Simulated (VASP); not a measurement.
Computed with PBE GGA, VASP's PBE PAW potentials (set 64) (plane waves; VASP).

Input for VASP

POSCAR:
```
CdF2
1
    0.0000000000     2.6400280000     2.6400280000
    2.6400280000     0.0000000000     2.6400280000
    2.6400280000     2.6400280000     0.0000000000
Cd F
1 2
Direct
  0.0000000000   0.0000000000   0.0000000000
  0.2500000000   0.2500000000   0.2500000000
  0.7500000000   0.7500000000   0.7500000000
```

### KPOINTS
```
K-points
0
G
  5 5 5
0 0 0
```

**INCAR**
```
LCHARG=.FALSE.
SIGMA=0.01   # width (eV)
ISMEAR=0   # Gaussian
PREC=Accurate
SYSTEM=CdF2
LWAVE=.FALSE.
ENCUT=400   # plane-wave cut-off (eV)
LMAXMIX=4
LREAL=.FALSE.   # projection in real space or not
NELM=100   # most electronic steps
GGA=PE
ISIF=2
ALGO=Normal   # blocked Davidson
EDIFF=1E-6
LASPH=.TRUE.
```

POTCAR, in this order: Cd F (PBE.64 set). Program: vasp_std.

At this cut-off the stress carries a Pulay error, which pulls relaxed volumes low.

Task: What does the run give for the energy per atom (σ→0), pressure?

Result: 
```yaml
energy per atom (σ→0): -3.579 eV/atom
pressure: 4.48 GPa
```

### OSZICAR
```
...
DAV:   8    -0.107417062771E+02    0.80999E-02   -0.11688E-01   353   0.377E+00    0.575E-01
DAV:   9    -0.107350007642E+02    0.67055E-02   -0.31881E-02   425   0.256E+00    0.809E-02
DAV:  10    -0.107356048053E+02   -0.60404E-03   -0.24453E-03   345   0.570E-01    0.100E-01
DAV:  11    -0.107356777667E+02   -0.72961E-04   -0.80744E-05   361   0.986E-02    0.210E-02
DAV:  12    -0.107356873961E+02   -0.96294E-05   -0.10484E-05   347   0.440E-02    0.145E-02
DAV:  13    -0.107356888752E+02   -0.14791E-05   -0.65010E-06   350   0.229E-02    0.258E-03
DAV:  14    -0.107356887806E+02    0.94540E-07   -0.35944E-07   246   0.564E-03
   1 F= -.10735689E+02 E0= -.10735689E+02  d E =-.193123E-12
```

The structure comes from a computed database's CdF2 entry; how it stands against other phases isn't given here. The cell was scaled from that entry's size and not relaxed, so the pressure reflects this chosen volume as well as the Pulay error. The run is one of a series of settings (AEXX removed, HFSCREEN removed, ISYM removed, LHFCALC removed, PRECFOCK removed against the base run), some of them coarse on purpose.
